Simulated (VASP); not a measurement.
## SrHfO₃ in VASP 6.6.1, single-point calculation

INCAR

```
EDIFF = 1E-6
PREC = Accurate
LWAVE = .FALSE.
ISMEAR = -1
ENCUT = 520
LASPH = .TRUE.
LCHARG = .FALSE.
NELM = 120
NSW = 0
GGA = PE
SIGMA = 0.02
LREAL = .TRUE.
ISIF = 2
IBRION = -1
NBANDS = 27
```

KPOINTS

```
KPOINTS created by Atomic Simulation Environment
0
Gamma
6 6 6
0 0 0
```

POSCAR

```
Sr Hf O
 1.0000000000000000
     3.9945198318999999    0.0000000000000000    0.0000000000000000
     0.0000000000000000    3.9945198318999999    0.0000000000000000
     0.0000000000000000    0.0000000000000000    4.1755794414000000
 Sr  Hf  O
   1   1   3
Cartesian
  0.0000000000000000  0.0000000000000000  0.0000000000000000
  1.9972599159500004  1.9972599159500004  2.0877897207000005
  1.9972599159500004  1.9972599159500004  0.0000000000000000
  1.9972599159500004  0.0000000000000000  2.0877897207000005
  0.0000000000000000  1.9972599159500004  2.0877897207000005
```

The recommended PBE PAW datasets give the neutral cell 38 valence electrons.

Command

```
mpirun -np 1 vasp_std
```

OSZICAR

```
N       E                     dE             d eps       ncg     rms          rms(c)
DAV:   1     0.210646893641E+03    0.21065E+03   -0.21676E+04  2160   0.140E+03
DAV:   2    -0.381370030268E+02   -0.24878E+03   -0.24067E+03  2630   0.327E+02
DAV:   3    -0.492435336293E+02   -0.11107E+02   -0.11055E+02  2817   0.643E+01
DAV:   4    -0.496018358907E+02   -0.35830E+00   -0.35797E+00  3431   0.882E+00
DAV:   5    -0.496046275608E+02   -0.27917E-02   -0.27916E-02  2723   0.795E-01    0.732E+01
DAV:   6    -0.428932264472E+02    0.67114E+01   -0.31174E+01  2476   0.313E+01    0.605E+01
DAV:   7    -0.428124529113E+02    0.80774E-01   -0.16496E+00  2718   0.796E+00    0.337E+01
DAV:   8    -0.428029865167E+02    0.94664E-02   -0.16418E-01  2897   0.338E+00    0.627E+00
DAV:   9    -0.427948144401E+02    0.81721E-02   -0.56102E-02  2666   0.147E+00    0.201E+00
DAV:  10    -0.427947808668E+02    0.33573E-04   -0.47249E-03  2979   0.428E-01    0.219E-01
DAV:  11    -0.427948358139E+02   -0.54947E-04   -0.25983E-04  2680   0.105E-01    0.121E-01
DAV:  12    -0.427948700908E+02   -0.34277E-04   -0.83640E-05  2966   0.629E-02    0.358E-02
DAV:  13    -0.427948700540E+02    0.36777E-07   -0.97821E-06  3097   0.169E-02
   1 F= -.42794870E+02 E0= -.42794870E+02  d E =-.355699E-11
```

From OUTCAR

```
k-points           NKPTS =     40   k-points in BZ     NKDIM =     40   number of bands    NBANDS=     27

   NELECT =      38.0000    total number of electrons

   dimension x,y,z NGX =    30 NGY =   30 NGZ =   32
   dimension x,y,z NGXF=    60 NGYF=   60 NGZF=   64

  energy-cutoff  :      520.00
  volume of cell :       66.63
      direct lattice vectors                 reciprocal lattice vectors
     3.994519832  0.000000000  0.000000000     0.250342980  0.000000000  0.000000000
     0.000000000  3.994519832  0.000000000     0.000000000  0.250342980  0.000000000
     0.000000000  0.000000000  4.175579441     0.000000000  0.000000000  0.239487720

 k-points in reciprocal lattice and weights: KPOINTS created by Atomic Simulation Env
   0.00000000  0.00000000  0.00000000       0.005
   0.16666667  0.00000000  0.00000000       0.019
   0.33333333  0.00000000  0.00000000       0.019
   0.50000000  0.00000000  0.00000000       0.009
   0.16666667  0.16666667  0.00000000       0.019
   0.33333333  0.16666667  0.00000000       0.037
   0.50000000  0.16666667  0.00000000       0.019
   0.33333333  0.33333333  0.00000000       0.019
   ...

 E-fermi :   3.2256

 k-point     1 :       0.0000    0.0000    0.0000
  band No.  band energies     occupation
      1     -30.5093      2.00000
      2     -25.6449      2.00000
      3     -25.6449      2.00000
      4     -25.5939      2.00000
      5     -14.3740      2.00000
      6     -13.7347      2.00000
      7     -13.5067      2.00000
      8     -12.5070      2.00000
      9     -12.4621      2.00000
     10     -12.4621      2.00000
     11       0.5311      2.00000
     12       0.8264      2.00000
     13       0.8264      2.00000
     14       1.5685      2.00000
     15       1.7014      2.00000
     16       1.7014      2.00000
     17       2.3836      2.00000
     18       2.5445      2.00000
     19       2.5445      2.00000
     20       6.5055      0.00000
     21       6.5055      0.00000
     22       6.7422      0.00000
     23       7.6316      0.00000
     24       7.6968      0.00000
     25       7.9895      0.00000
     26      11.4178      0.00000
     27      11.5198      0.00000

 k-point     2 :       0.1667    0.0000    0.0000
  band No.  band energies     occupation
      1     -30.5061      2.00000
      2     -25.7025      2.00000
      3     -25.6430      2.00000
      4     -25.5919      2.00000
      5     -14.3501      2.00000
      6     -13.5957      2.00000
      7     -13.5067      2.00000
      8     -12.5008      2.00000
      9     -12.4551      2.00000
     10     -12.3012      2.00000
     11       0.4069      2.00000
     12       0.4735      2.00000
     13       0.7441      2.00000
     14       1.2675      2.00000
     15       1.4162      2.00000
     16       1.4792      2.00000
     17       1.6611      2.00000
     18       2.3001      2.00000
     19       2.4645      2.00000
     20       6.6420      0.00000
     21       7.2394      0.00000
     22       7.4584      0.00000
     23       8.0482      0.00000
     24       8.3078      0.00000
     25       8.4150      0.00000
     26      11.1719      0.00000
     27      11.5907      0.00000

 ...

  Total        0.1888303      0.1888303     -4.3953390      0.0000000      0.0000000      0.0000000
  in kB        4.5408414      4.5408414   -105.6956339      0.0000000      0.0000000      0.0000000
  external PRESSURE =     -32.2046504 kB  Pullay stress =       0.0000000 kB

 POSITION                                       TOTAL-FORCE (eV/Angst)
 -----------------------------------------------------------------------------------
      0.00000      0.00000      0.00000         0.000000      0.000000      0.000000
      1.99726      1.99726      2.08779         0.000000      0.000000      0.000000
      1.99726      1.99726      0.00000         0.000000      0.000000      0.000000
      1.99726      0.00000      2.08779         0.000000      0.000000      0.000000
      0.00000      1.99726      2.08779         0.000000      0.000000      0.000000
 -----------------------------------------------------------------------------------
    total drift:                                0.000000      0.000000     -0.000000

  FREE ENERGIE OF THE ION-ELECTRON SYSTEM (eV)
  ---------------------------------------------------
  free  energy   TOTEN  =       -42.7948700540 eV

  energy  without entropy=      -42.7948700540  energy(sigma->0) =      -42.79487005
```

It converged. Results: gap between bands v and c on the k mesh 3.71 eV; least direct gap on the k mesh 3.96 eV; pressure -3.2 GPa. Band v is the last that the valence electrons fill when counted band by band, and c is the next.

These settings aren't sound, so the numbers aren't properties of the crystal.

On sound settings PBE gives a gap of 3.71 eV on its mesh and a pressure of 12.3 GPa for the intended cell.

The run took about 63 s on one core of a shared host (Intel Xeon Platinum 8488C) and held 0.18 GiB at most.
